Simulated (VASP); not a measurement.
# Molecules on wurtzite GaN(10-10)

Do small molecules bind whole or split on this face, and how strongly? Model: wurtzite GaN(10-10), 2 x 1, four double layers.

Program: VASP 6.6.1. Level of theory: PBE with D3(BJ); plane waves and PAW (Ga_d, N), in the first sound run; inputs show where later runs differ. Results are calculated unless marked as measured.

## 1. Set-up

The cell holds 32 atoms: 16 Ga and 16 N. Cell: a = 6.429 Å, b = 5.226 Å, c = 23.279 Å, α = 90.0°, β = 90.0°, γ = 90.0°. It derives from GaN. Vacuum lies along c.

## 2. Relax the state, PBE

State “clean”: the free atoms relax, with the lowest layers held.

Level: PBE with D3(BJ); plane waves and PAW (Ga_d, N).

INCAR reads:

```
SYSTEM = GaN
PREC = Normal
ENCUT = 400
EDIFF = 1E-05
NELM = 120
ISMEAR = 0
SIGMA = 0.05
LREAL = Auto
ALGO = Fast
GGA = PE
IVDW = 12
NBANDS = 168
LASPH = .TRUE.
LORBIT = 11
LWAVE = .FALSE.
LCHARG = .FALSE.
NCORE = 4
IBRION = 2
NSW = 90
ISIF = 2
EDIFFG = -0.04
POTIM = 0.4
MAXMIX = 40
IDIPOL = 3
LDIPOL = .TRUE.
DIPOL = 0.5 0.5 0.5
ISYM = 0
```

POSCAR reads:

```
GaN
1.0
    6.4290240000      0.0000000000      0.0000000000
    0.0000000000      5.2264800000      0.0000000000
    0.0000000000      0.0000000000     23.2794968440
Ga N
16 16
Selective dynamics
Direct
    0.0000000000      0.0000000000      0.3405550270  F F F
    0.0000000000      0.0000000000      0.5797224860  T T T
    0.5000000000      0.0000000000      0.3405550270  F F F
    0.5000000000      0.0000000000      0.5797224860  T T T
    0.2500000000      0.0000000000      0.4601387570  T T T
    0.2500000000      0.0000000000      0.6993062160  T T T
    0.7500000000      0.0000000000      0.4601387570  T T T
    0.7500000000      0.0000000000      0.6993062160  T T T
    0.0000000000      0.5000000000      0.4202775140  T T T
    0.0000000000      0.5000000000      0.6594449730  T T T
    0.5000000000      0.5000000000      0.4202775140  T T T
    0.5000000000      0.5000000000      0.6594449730  T T T
    0.2500000000      0.5000000000      0.3006937840  F F F
    0.2500000000      0.5000000000      0.5398612430  T T T
    0.7500000000      0.5000000000      0.3006937840  F F F
    0.7500000000      0.5000000000      0.5398612430  T T T
    0.0000000000      0.3770000000      0.3405550270  F F F
    0.0000000000      0.3770000000      0.5797224860  T T T
    0.5000000000      0.3770000000      0.3405550270  F F F
    0.5000000000      0.3770000000      0.5797224860  T T T
    0.2500000000      0.3770000000      0.4601387570  T T T
    0.2500000000      0.3770000000      0.6993062160  T T T
    0.7500000000      0.3770000000      0.4601387570  T T T
    0.7500000000      0.3770000000      0.6993062160  T T T
    0.0000000000      0.8770000000      0.4202775140  T T T
    0.0000000000      0.8770000000      0.6594449730  T T T
    0.5000000000      0.8770000000      0.4202775140  T T T
    0.5000000000      0.8770000000      0.6594449730  T T T
    0.2500000000      0.8770000000      0.3006937840  F F F
    0.2500000000      0.8770000000      0.5398612430  T T T
    0.7500000000      0.8770000000      0.3006937840  F F F
    0.7500000000      0.8770000000      0.5398612430  T T T
```

KPOINTS reads:

```
Automatic mesh
0
Monkhorst-Pack
2 2 1
0 0 0
```

PAW data sets: Ga_d and N (PBE family, release 64).

Started as:

```
mpirun -np 4 vasp_std
```

What it wrote:

```text
[banner, memory and clock lines left out]
running    4 mpi-ranks, on    1 nodes
[...]
LDA part: xc-table for (Slater+PW92), standard interpolation
 POSCAR, INCAR and KPOINTS ok, starting setup
[...]
entering main loop
       N       E                     dE             d eps       ncg     rms          rms(c)
DAV:   1     0.405848729098E+04    0.40585E+04   -0.10737E+05   696   0.213E+03
DAV:   2     0.793163103167E+03   -0.32653E+04   -0.31706E+04   736   0.624E+02
DAV:   3    -0.724035845632E+02   -0.86557E+03   -0.81893E+03   832   0.241E+02
DAV:   4    -0.213681530182E+03   -0.14128E+03   -0.13896E+03   872   0.926E+01
[...]
RMM:  20    -0.186199019354E+03   -0.15439E-03   -0.17429E-04   532   0.167E-02    0.472E-03
RMM:  21    -0.186199053142E+03   -0.33787E-04   -0.88723E-05   492   0.116E-02    0.136E-03
RMM:  22    -0.186199058991E+03   -0.58497E-05   -0.52233E-05   452   0.825E-03
   1 F= -.19259068E+03 E0= -.19259068E+03  d E =-.192591E+03
[... from here on, the cycles between the ionic steps are left out ...]
   2 F= -.19333588E+03 E0= -.19333588E+03  d E =-.745204E+00
   3 F= -.19344294E+03 E0= -.19344294E+03  d E =-.852266E+00
   4 F= -.19360128E+03 E0= -.19360128E+03  d E =-.158341E+00
   5 F= -.19362246E+03 E0= -.19362246E+03  d E =-.179513E+00
   6 F= -.19366302E+03 E0= -.19366302E+03  d E =-.405652E-01
   7 F= -.19366573E+03 E0= -.19366573E+03  d E =-.432716E-01
   8 F= -.19368404E+03 E0= -.19368404E+03  d E =-.183100E-01
   9 F= -.19368571E+03 E0= -.19368571E+03  d E =-.199774E-01
  10 F= -.19369261E+03 E0= -.19369261E+03  d E =-.690479E-02
  11 F= -.19369271E+03 E0= -.19369271E+03  d E =-.700265E-02
  12 F= -.19369592E+03 E0= -.19369592E+03  d E =-.321666E-02
  13 F= -.19369630E+03 E0= -.19369630E+03  d E =-.359123E-02
  14 F= -.19369764E+03 E0= -.19369764E+03  d E =-.133662E-02
  15 F= -.19369766E+03 E0= -.19369766E+03  d E =-.135712E-02
  16 F= -.19369890E+03 E0= -.19369890E+03  d E =-.124181E-02
  17 F= -.19369927E+03 E0= -.19369927E+03  d E =-.160853E-02
  18 F= -.19370057E+03 E0= -.19370057E+03  d E =-.130780E-02
 trial-energy change:   -0.001308  1 .order   -0.001206   -0.001601   -0.000811
 step:   2.2140(harm=  3.0340)  dis= 0.00582  next Energy=  -193.700778 (dE=-0.151E-02)
 reached required accuracy - stopping structural energy minimisation
```

Wall time 7.1 min (4 MPI ranks of Intel Xeon Platinum 8559C (Emerald Rapids), shared host); peak memory 0.94 GiB; 27 min of CPU time.

Lines that name or quote the potential files are left out of all logs, and their timing lines are given in words.

OUTCAR, selected parts (step 2):

```text
 Edisp (eV)   -6.42820

 Edisp (eV)   -6.42946

  Total     -10.04637   -16.09511   -14.29056    -0.00002    -1.03476     0.00003
  in kB     -20.57747   -32.96678   -29.27061    -0.00004    -2.11945     0.00006
  external pressure =      -27.60 kB  Pullay stress =        0.00 kB

 POSITION                                       TOTAL-FORCE (eV/Angst)
 -----------------------------------------------------------------------------------
      0.00000      0.00000      7.92795         0.000010     -1.124503     -1.191297
      6.42902      0.01352     13.45713         0.000015      0.027617      0.003577
      3.21451      0.00000      7.92795        -0.000003     -1.124501     -1.191300
      3.21451      0.01352     13.45713        -0.000012      0.027589      0.003572
      1.60726      0.02331     10.71837        -0.000021     -0.006050      0.010678
      1.60726      0.14582     16.00613        -0.000014     -0.000532     -0.014726
      4.82177      0.02331     10.71837         0.000012     -0.006069      0.010687
      4.82177      0.14582     16.00613         0.000018     -0.000541     -0.014723
      6.42902      2.66360      9.81432         0.000005      0.005027     -0.033566
      0.00000      2.57366     15.45487        -0.000013      0.015189     -0.016594
      3.21451      2.66360      9.81432         0.000001      0.005023     -0.033571
      3.21451      2.57366     15.45487        -0.000027      0.015202     -0.016580
      1.60726      2.61324      7.00000         0.000002      1.978235      1.600739
      1.60726      2.60748     12.59371        -0.000001      0.006973     -0.015422
[...]
-----------------------------------------------------------------------------------
    total drift:                                0.000018     -0.065339      0.073702

  FREE ENERGIE OF THE ION-ELECTRON SYSTEM (eV)
  ---------------------------------------------------
  free  energy   TOTEN  =      -193.7005728849 eV

  energy  without entropy=     -193.7005728849  energy(sigma->0) =     -193.70057288

 reached required accuracy - stopping structural energy minimisation

[... 3 further parts left out ...]
[key lines of the parts left out:]
E-fermi :  -0.0716
```

This run gave:

| Quantity | Value |
| --- | --- |
| energy(sigma→0) of the program | -193.7006 eV |
| ionic steps | 18 |

## 3. Potential of the state, PBE

State “clean”: a tighter run that also writes the potential.

Level: PBE with D3(BJ); plane waves and PAW (Ga_d, N).

INCAR reads:

```
SYSTEM = GaN
PREC = Normal
ENCUT = 400
EDIFF = 1E-06
NELM = 120
ISMEAR = 0
SIGMA = 0.05
LREAL = Auto
ALGO = Fast
GGA = PE
IVDW = 12
NBANDS = 168
LASPH = .TRUE.
LORBIT = 11
LWAVE = .FALSE.
LCHARG = .TRUE.
NCORE = 4
IDIPOL = 3
LDIPOL = .TRUE.
DIPOL = 0.5 0.5 0.5
LVHAR = .TRUE.
LVACPOTAV = .TRUE.
NEDOS = 1500
```

POSCAR reads:

```
GaN
1.0
    6.4290240000      0.0000000000      0.0000000000
    0.0000000000      5.2264800000      0.0000000000
    0.0000000000      0.0000000000     23.2794968440
Ga N
16 16
Selective dynamics
Direct
    0.0000000000      0.0000000000      0.3405550270  F F F
    0.9999999160      0.0025864969      0.5780680795  T T T
    0.5000000000      0.0000000000      0.3405550270  F F F
    0.4999999321      0.0025867336      0.5780680499  T T T
    0.2500000734      0.0044609163      0.4604209726  T T T
    0.2499999594      0.0279010363      0.6875635843  T T T
    0.7499999698      0.0044608813      0.4604209392  T T T
    0.7499995626      0.0279007770      0.6875634896  T T T
    0.9999999012      0.5096347188      0.4215863190  T T T
    0.0000000685      0.4924267042      0.6638833428  T T T
    0.4999998424      0.5096347712      0.4215863108  T T T
    0.5000000182      0.4924265640      0.6638833100  T T T
    0.2500000000      0.5000000000      0.3006937840  F F F
    0.2499999749      0.4988980858      0.5409788203  T T T
    0.7500000000      0.5000000000      0.3006937840  F F F
    0.7499998810      0.4988982296      0.5409788042  T T T
    0.0000000000      0.3770000000      0.3405550270  F F F
    0.0000000398      0.3774395533      0.5797735126  T T T
    0.5000000000      0.3770000000      0.3405550270  F F F
    0.5000001116      0.3774394097      0.5797734958  T T T
    0.2499999608      0.3812416108      0.4599640839  T T T
    0.2499999523      0.3737118288      0.6986487694  T T T
    0.7499998251      0.3812414825      0.4599640201  T T T
    0.7499998289      0.3737115630      0.6986486395  T T T
    0.0000001369      0.8828248916      0.4222059903  T T T
    0.9999999039      0.8687745167      0.6605950762  T T T
    0.4999998701      0.8828249035      0.4222060035  T T T
    0.4999996841      0.8687742549      0.6605949886  T T T
    0.2500000000      0.8770000000      0.3006937840  F F F
    0.2499999457      0.8767481643      0.5404758948  T T T
    0.7500000000      0.8770000000      0.3006937840  F F F
    0.7499999805      0.8767479145      0.5404760215  T T T
```

KPOINTS is that of step 2.

Started as:

```
mpirun -np 4 vasp_std
```

What it wrote:

```text
[... set-up lines as in an earlier step ...]
 entering main loop
       N       E                     dE             d eps       ncg     rms          rms(c)
DAV:   1     0.402607162613E+04    0.40261E+04   -0.10765E+05   352   0.213E+03
DAV:   2     0.804784479694E+03   -0.32213E+04   -0.31202E+04   360   0.628E+02
DAV:   3    -0.726908440351E+02   -0.87748E+03   -0.83308E+03   416   0.243E+02
DAV:   4    -0.214133121964E+03   -0.14144E+03   -0.13936E+03   448   0.932E+01
[...]
RMM:  22    -0.187271125901E+03   -0.10759E-04   -0.37095E-05   332   0.640E-03    0.126E-03
RMM:  23    -0.187271129266E+03   -0.33649E-05   -0.22111E-05   312   0.459E-03    0.744E-04
RMM:  24    -0.187271130142E+03   -0.87624E-06   -0.99100E-06   287   0.331E-03
 -----------------------------------------------------------------------------
|                                                                             |
|           W    W    AA    RRRRR   N    N  II  N    N   GGGG   !!!           |
|           W    W   A  A   R    R  NN   N  II  NN   N  G    G  !!!           |
|           W    W  A    A  R    R  N N  N  II  N N  N  G       !!!           |
|           W WW W  AAAAAA  RRRRR   N  N N  II  N  N N  G  GGG   !            |
|           WW  WW  A    A  R   R   N   NN  II  N   NN  G    G                |
|           W    W  A    A  R    R  N    N  II  N    N   GGGG   !!!           |
|                                                                             |
|     Did not find any points to average over, which means that no vacuum     |
|     field-free region was found. Please increase the size of  your cell     |
|     in the dimension of the dipole correction to obtain accurate            |
|     workfunction values.                                                    |
|                                                                             |
 -----------------------------------------------------------------------------

   1 F= -.19370059E+03 E0= -.19370059E+03  d E =-.763945E-11
```

It took 45 s on 4 MPI ranks; peak memory 0.8 GiB; 2.8 min of CPU time.

OUTCAR, selected parts (step 3):

```text
  LATTYP: Found a simple orthorhombic cell.
 ALAT       =     5.2264800000
 B/A-ratio  =     1.2300867888
 C/A-ratio  =     4.4541444421

 Subroutine GETGRP returns: Found  2 space group operations
 (whereof  2 operations were pure point group operations)

The static configuration has the point symmetry C_1h.

 Found      1 irreducible k-points:

   k-points           NKPTS =      1   k-points in BZ     NKDIM =      1   number of bands    NBANDS=    168

   dimension x,y,z NGX =    32 NGY =   28 NGZ =  120
   dimension x,y,z NGXF=    64 NGYF=   56 NGZF=  240

   ENCUT  =  400.0 eV  29.40 Ry    5.42 a.u.  10.48  8.52 37.96*2*pi/ulx,y,z

   NELECT =     288.0000    total number of electrons

 dipolmoment           0.000000      0.000000      0.034054 electrons x Angstroem

 E-fermi :  -0.1331

 k-point     1 :       0.2500    0.2500    0.0000
  band No.  band energies     occupation
    ...
    140      -0.8203      2.00000
    141      -0.8150      2.00000
    142      -0.6274      2.00000
    143      -0.3810      2.00000
    144      -0.3682      2.00000
    145       1.3602      0.00000
    146       1.6391      0.00000
    147       2.3893      0.00000
    148       2.7597      0.00000
    149       3.5119      0.00000
    ...

 Edisp (eV)   -6.42946

  Total     -10.00317   -16.04350   -14.23871     0.00000    -1.03056     0.00000
  in kB     -20.48897   -32.86107   -29.16442     0.00000    -2.11085     0.00000
  external pressure =      -27.50 kB  Pullay stress =        0.00 kB

 POSITION                                       TOTAL-FORCE (eV/Angst)
 -----------------------------------------------------------------------------------
      0.00000      0.00000      7.92795         0.000000     -1.126674     -1.187926
      6.42902      0.01352     13.45713         0.000000      0.028111     -0.000894
      3.21451      0.00000      7.92795         0.000000     -1.126674     -1.187926
      3.21451      0.01352     13.45713         0.000000      0.028111     -0.000894
      1.60726      0.02331     10.71837         0.000000     -0.006355      0.007259
      1.60726      0.14582     16.00613         0.000000      0.003849     -0.017600
      4.82177      0.02331     10.71837         0.000000     -0.006355      0.007259
      4.82177      0.14582     16.00613         0.000000      0.003849     -0.017600
      6.42902      2.66360      9.81432         0.000000      0.005241     -0.035801
      0.00000      2.57366     15.45487         0.000000      0.016907     -0.017744
      3.21451      2.66360      9.81432         0.000000      0.005241     -0.035801
      3.21451      2.57366     15.45487         0.000000      0.016907     -0.017744
      1.60726      2.61324      7.00000         0.000000      1.975950      1.603157
      1.60726      2.60748     12.59371        -0.000000      0.007986     -0.016532
      4.82177      2.61324      7.00000         0.000000      1.975950      1.603157
      4.82177      2.60748     12.59371         0.000000      0.007986     -0.016532
      0.00000      1.97038      7.92795         0.000000     -0.309484     -0.804652
      0.00000      1.97268     13.49684        -0.000000      0.013183     -0.014460
      3.21451      1.97038      7.92795         0.000000     -0.309484     -0.804652
      3.21451      1.97268     13.49684        -0.000000      0.013183     -0.014460
      1.60726      1.99255     10.70773         0.000000      0.000401     -0.017148
      1.60726      1.95320     16.26419        -0.000000      0.022630     -0.014848
      4.82177      1.99255     10.70773         0.000000      0.000401     -0.017148
      4.82177      1.95320     16.26419         0.000000      0.022630     -0.014848
      0.00000      4.61407      9.82874         0.000000      0.007379      0.007299
      6.42902      4.54063     15.37832         0.000000      0.006770     -0.016725
      3.21451      4.61407      9.82874         0.000000      0.007379      0.007299
      3.21451      4.54063     15.37832         0.000000      0.006770     -0.016725
      1.60726      4.58362      7.00000         0.000000     -0.650741      0.513884
      1.60726      4.58231     12.58201         0.000000      0.004846      0.012729
      4.82177      4.58362      7.00000         0.000000     -0.650741      0.513884
      4.82177      4.58231     12.58201         0.000000      0.004846      0.012729
 -----------------------------------------------------------------------------------
    total drift:                                0.003848     -0.001986     -0.011011

  FREE ENERGIE OF THE ION-ELECTRON SYSTEM (eV)
  ---------------------------------------------------
  free  energy   TOTEN  =      -193.7005892872 eV

  energy  without entropy=     -193.7005892872  energy(sigma->0) =     -193.70058929

 vacuum level on the upper side and lower side of the slab         5.187         5.003

 total charge
# of ion       s       p       d       tot
------------------------------------------
    1        0.788   0.847  10.157  11.792
    2        0.789   0.868  10.162  11.818
    3        0.788   0.847  10.157  11.792
    4        0.789   0.868  10.162  11.818
    5        0.787   0.880  10.171  11.838
    6        0.855   0.865  10.147  11.866
    7        0.787   0.880  10.171  11.838
    8        0.855   0.865  10.147  11.866
    9        0.786   0.856  10.160  11.802
   10        0.790   0.879  10.179  11.848
   11        0.786   0.856  10.160  11.802
   12        0.790   0.879  10.179  11.848
   13        0.838   0.718  10.090  11.645
   14        0.787   0.871  10.166  11.824
   15        0.838   0.718  10.090  11.645
   16        0.787   0.871  10.166  11.824
   17        1.254   2.413   0.000   3.667
   18        1.243   2.443   0.000   3.685
   19        1.254   2.413   0.000   3.667
   20        1.243   2.443   0.000   3.685
   21        1.240   2.450   0.000   3.690
   22        1.255   2.418   0.000   3.673
   23        1.240   2.450   0.000   3.690
   24        1.255   2.418   0.000   3.673
   25        1.242   2.457   0.000   3.699
   26        1.247   2.442   0.000   3.689
   27        1.242   2.457   0.000   3.699
   28        1.247   2.442   0.000   3.689
   29        1.258   2.332   0.000   3.590
   30        1.240   2.456   0.000   3.697
   31        1.258   2.332   0.000   3.590
   32        1.240   2.456   0.000   3.697
--------------------------------------------------
tot         32.798  52.388 162.463 247.649

[... 1 part as in an earlier step ...]

[... 3 further parts left out ...]
```

Read from the output:

```
energy(sigma→0) of the program : -193.7006 eV
```

[end of part 1 of 3]

[Lines on the potential files, build, host, timing and source positions are cut from VASP's logs without a mark.]

[Logs are printed without paths, hosts, clocks, repeated set-up lines and the standing remarks that a program may print on its own settings, such as how far it seeks lower states.]

[Hosts, paths, dates, database ids (printed as entryN), source tags and the programs' standing remarks are cut or masked in the printed files.]

[In band tables of VASP the shares of atoms and orbitals are scaled to a sum of 1 inside the atoms' spheres.]
